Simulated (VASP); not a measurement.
# What a higher plane-wave cutoff (eV) costs: excitations by TDDFT

VASP 6.6.1. In each row only this setting changes. Both runs of a row used the same kind of processor and as many cores (4) on a shared host; rows can differ in both.

| Material | Functional | Atoms | Plane-wave cutoff (eV), loosest | Time (s) | Plane-wave cutoff (eV), tightest | Time (s) | Ratio |
|---|---|---|---|---|---|---|---|
| GeSe (molecule in box) | PBE | 2 | 220 | 14 | 380 | 26 | 1.9 |
| C₂H₂S (molecule in box) | PBE | 5 | 280 | 16 | 480 | 30 | 1.9 |
| BBrCl₂ (molecule in box) | PBE0 | 4 | 230 | 17 | 390 | 30 | 1.8 |
| InH₂BrO (molecule in box) | PBE | 5 | 280 | 14 | 480 | 33 | 2.3 |
| CHBrClF (molecule in box) | PBE | 5 | 280 | 15 | 480 | 38 | 2.5 |
| CBr₂ClF (molecule in box) | LDA | 5 | 280 | 32 | 480 | 78 | 2.5 |

The tightest run takes 1.8 to 2.5 times as long as the loosest, 2.1 times in the median. These times include fixed costs, such as the start and steps that the setting doesn't touch.

Hardware used for the timed run behind this: 4 MPI ranks of Intel Xeon Platinum 8259CL (Skylake/Cascade Lake). The machine was shared with other jobs.
